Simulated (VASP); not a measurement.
A cell of GdN (rock salt) near equilibrium:

```xyz
2
Lattice="0.0000 2.4900 2.4900 2.4900 0.0000 2.4900 2.4900 2.4900 0.0000" Properties=species:S:1:pos:R:3 pbc="T T T"
Gd     0.0000     0.0000     0.0000
N      2.4900     2.4900     2.4900
```

The numbers are results of PBE GGA, VASP's PBE PAW potentials (set 64) (plane waves; VASP 6.6.1), not measurements.

The 4f electrons are frozen in the core of the lanthanide potential, so 4f levels, which can set the real gap, and their magnetism are missing.

| run | ΔE (meV/atom) | σxx | σyy | σzz | largest shear component, with its sign (GPa) | largest force (eV/Å) |
|---|---|---|---|---|---|---|
| as it is | 0.0 | 0.04 | 0.04 | 0.04 | 0.00 | 0.000 |
| after one change | 15.8 | 2.44 | 2.44 | 11.38 | 0.00 | 0.000 |
Stress is in GPa, positive when the cell is compressed.

### Question
What was changed between the two runs?
A. biaxial strain of +1.0 % in the xz plane
B. atom 2 (N) moved by -0.025 Å along y
C. uniaxial strain of -3.0 % along z
D. uniaxial strain of +4.0 % along y

### Answer
C, uniaxial strain of -3.0 % along z

The compound is GdN in the rock salt structure. The cell was not relaxed at this level.
